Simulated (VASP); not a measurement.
A 71-atom supercell of SiC (4h) holds C vacancy in charge state -2. It is relaxed twice, with the total moment held at 0 and at 2 μB. All values below come from PBE GGA, VASP's PBE PAW potentials (set 64) (plane waves; VASP). Run with PREC = Normal, LREAL = Auto, ISYM = 0, NELECT = 286.0, EDIFF = 1E-5, 400 eV cut-off, 1×1×1 Γ-centred mesh, Gaussian smearing of 0.050 eV, potentials Si C.

The cell is charged, with a uniform compensating background. The supercell is sampled at Γ alone, which is coarse: total energies, pressure and levels can be off, energies of defects by several tenths of an eV.

Question: Which spin state lies lower, and by how much?

Answer: The state with 0 μB lies lower, by 0.45 eV.

The cell is a supercell with a defect, built from SiC (4h).
